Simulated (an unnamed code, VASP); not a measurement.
# ZnGaNO (GaN/ZnO(10-10) interface): VASP beside the unnamed code, part 2 of 2

One calculation is typed for both programs; each brings its own data sets. How far apart do they land? Of the first pair: The structure shown is the start of the unnamed-code relaxation below; VASP solves that cell, so the two are compared at the walk's first step.

VASP 6.6.1 and the unnamed code.

So far. Step 3 (VASP: single point, PBE, start cell, pair 1): The run ends at a pressure of 3.17 GPa, with forces up to 0.70 eV/Å.

## Step 6: VASP: single point, PBE, cell relaxed in part, pair 2

Level of this step: PBE; plane waves and PAW (Ga_d, N, Zn, O) (VASP).

The same cell, functional, mesh and smearing now go to VASP, with its own data sets.

INCAR reads:

```
SYSTEM = ZnGaNO
PREC = Accurate
ENCUT = 600
EDIFF = 1E-06
NELM = 120
ISMEAR = -1
SIGMA = 0.01
LREAL = Auto
ALGO = Normal
GGA = PE
NBANDS = 208
LORBIT = 11
LWAVE = .FALSE.
LCHARG = .FALSE.
ISIF = 2
LASPH = .TRUE.
GGA_COMPAT = .FALSE.
EFERMI = MIDGAP
KPAR = 4
```

POSCAR reads:

```
ZnGaNO
1.0
    3.1890000000      0.0000000000      0.0000000000
    0.0000000000      5.1850000000      0.0000000000
    0.0000000000      0.0000000000     28.5949990632
Ga N Zn O
10 10 10 10
Direct
    0.0000000000      0.9992545496      0.0015015498
    0.5000000000      0.4912828810      0.0331155838
    0.5000000000      0.9927685182      0.0982835159
    0.0000000000      0.4916753436      0.1313389816
    0.0000000000      0.9921350261      0.1962593783
    0.5000000000      0.4921350261      0.2293862374
    0.5000000000      0.9916753436      0.2943066341
    0.0000000000      0.4927685182      0.3273620999
    0.0000000000      0.9912828810      0.3925300319
    0.5000000000      0.4992545495      0.4241440660
    0.0000000000      0.3705749464      0.0012178335
    0.5000000000      0.8696622949      0.0327544558
    0.5000000000      0.3705403867      0.0985379799
    0.0000000000      0.8702077324      0.1311318074
    0.0000000000      0.3703378151      0.1964297417
    0.5000000000      0.8703378152      0.2292158741
    0.5000000000      0.3702077324      0.2945138083
    0.0000000000      0.8705403867      0.3271076358
    0.0000000000      0.3696622949      0.3928911599
    0.5000000000      0.8705749464      0.4244277822
    0.5000000000      0.9938136068      0.4898056324
    0.0000000000      0.5072078850      0.5262285083
    0.0000000000      0.0064043508      0.5935498984
    0.5000000000      0.5073899564      0.6281464071
    0.5000000000      0.0071560022      0.6955338957
    0.0000000000      0.5071560022      0.7301117200
    0.0000000000      0.0073899564      0.7974992087
    0.5000000000      0.5064043508      0.8320957173
    0.5000000000      0.0072078850      0.8994171075
    0.0000000000      0.4938136068      0.9358399833
    0.5000000000      0.3888318847      0.4891993961
    0.0000000000      0.8911207910      0.5278334574
    0.0000000000      0.3914962560      0.5920981528
    0.5000000000      0.8915220786      0.6294399382
    0.5000000000      0.3916176946      0.6942999914
    0.0000000000      0.8916176946      0.7313456243
    0.0000000000      0.3915220786      0.7962056775
    0.5000000000      0.8914962560      0.8335474630
    0.5000000000      0.3911207910      0.8978121583
    0.0000000000      0.8888318847      0.9364462197
```

KPOINTS reads:

```
Automatic mesh
0
Gamma
10 6 1
0 0 0
```

Potentials, in the order of the species: Ga_d, N, Zn and O (PBE family, release 64).

On the command line:

```
$ mpirun -np 4 vasp_std
```

What it wrote:

```text
[... set-up lines as in an earlier step ...]
 entering main loop
       N       E                     dE             d eps       ncg     rms          rms(c)
DAV:   1     0.654851175078E+04    0.65485E+04   -0.15354E+05 10352   0.321E+03
DAV:   2     0.158049455297E+04   -0.49680E+04   -0.46771E+04  9984   0.964E+02
DAV:   3     0.332304527947E+02   -0.15473E+04   -0.14614E+04 11528   0.356E+02
DAV:   4    -0.217388656023E+03   -0.25062E+03   -0.24396E+03 11040   0.145E+02
[...]
DAV:  17    -0.210695491740E+03   -0.65831E-05   -0.54481E-05 14376   0.669E-02    0.123E-02
DAV:  18    -0.210695495192E+03   -0.34522E-05   -0.28930E-05 11328   0.372E-02    0.532E-03
DAV:  19    -0.210695496034E+03   -0.84173E-06   -0.97506E-06 11608   0.148E-02
   1 F= -.21069550E+03 E0= -.21069550E+03  d E =-.498541E-18
```

Hardware: 4 MPI ranks of Intel Xeon Platinum 8488C (Sapphire Rapids), shared host.

OUTCAR, selected parts (step 6):

```text
  Total       12.1287520     13.6994851      1.2313080      0.0000000      0.0000000      0.0000000
  in kB       41.0991965     46.4217450      4.1723805      0.0000000      0.0000000      0.0000000
  external PRESSURE =      30.5644407 kB  Pullay stress =       0.0000000 kB

 POSITION                                       TOTAL-FORCE (eV/Angst)
 -----------------------------------------------------------------------------------
      0.00000      5.18113      0.04294         0.000000      0.016836      0.039284
      1.59450      2.54730      0.94694         0.000000     -0.002822     -0.004464
      1.59450      5.14750      2.81042         0.000000      0.002777      0.004670
      0.00000      2.54934      3.75564         0.000000      0.001196     -0.001122
      0.00000      5.14422      5.61204         0.000000      0.000639      0.000686
      1.59450      2.55172      6.55930         0.000000      0.000639     -0.000686
      1.59450      5.14184      8.41570         0.000000      0.001196      0.001122
      0.00000      2.55500      9.36092         0.000000      0.002777     -0.004670
      0.00000      5.13980     11.22440         0.000000     -0.002822      0.004464
      1.59450      2.58863     12.12840         0.000000      0.016836     -0.039284
      0.00000      1.92143      0.03482         0.000000     -0.014918      0.040642
      1.59450      4.50920      0.93661         0.000000     -0.004721     -0.007203
      1.59450      1.92125      2.81769         0.000000     -0.000464      0.001980
      0.00000      4.51203      3.74971         0.000000     -0.001268     -0.001202
[...]
-----------------------------------------------------------------------------------
    total drift:                                0.000000      0.011529     -0.000216

  FREE ENERGIE OF THE ION-ELECTRON SYSTEM (eV)
  ---------------------------------------------------
  free  energy   TOTEN  =      -210.6954960340 eV

  energy  without entropy=     -210.6954960340  energy(sigma->0) =     -210.69549603

[... 1 part as in an earlier step ...]

[... 2 further parts left out ...]
[key lines of the parts left out:]
E-fermi :   3.6928
```

The run ends at a pressure of 3.06 GPa, with forces up to 0.043 eV/Å.

## Step 7: Comparison

What differs besides the data sets and the points named for the pairs above, as far as they apply: the cutoff is 420 eV in the unnamed code and 600 eV in VASP (PREC = Accurate, projectors in real space). Total energies have different zeros and are not compared.

The two programs side by side:

```
              quantity  unnamed  VASP  difference
        pressure (GPa)    2.70   3.06       -0.36
gap on the k mesh (eV)   0.757  0.755      +0.001
```

The largest component of a force difference here is 42 meV/Å. A gap on the mesh is an upper bound, since the band edges may lie between its points.

## Step 8: Results

- r.m.s. force difference (single point, PBE, start cell, pair 1): 9.3 meV/Å
- difference in gap on the k mesh (single point, PBE, cell relaxed in part, pair 2): 0.0013 eV
- r.m.s. force difference (single point, PBE, cell relaxed in part, pair 2): 9.0 meV/Å

The r.m.s. force difference is 9.3 meV/Å (single point, PBE, start cell, pair 1), within the 12 meV/Å picked in this series as the mark of a large difference. How closely two codes agree says nothing of how well the functional describes the real material.

[Lines on the potential files, build, host, timing and source positions are cut from VASP's logs without a mark.]

[Logs are printed without paths, hosts, clocks, repeated set-up lines and the standing remarks that a program may print on its own settings, such as how far it seeks lower states.]

[Hosts, paths, dates, database ids (printed as entryN), source tags and the programs' standing remarks are cut or masked in the printed files.]

[VASP runs that did not converge can be left out without a line of their own.]
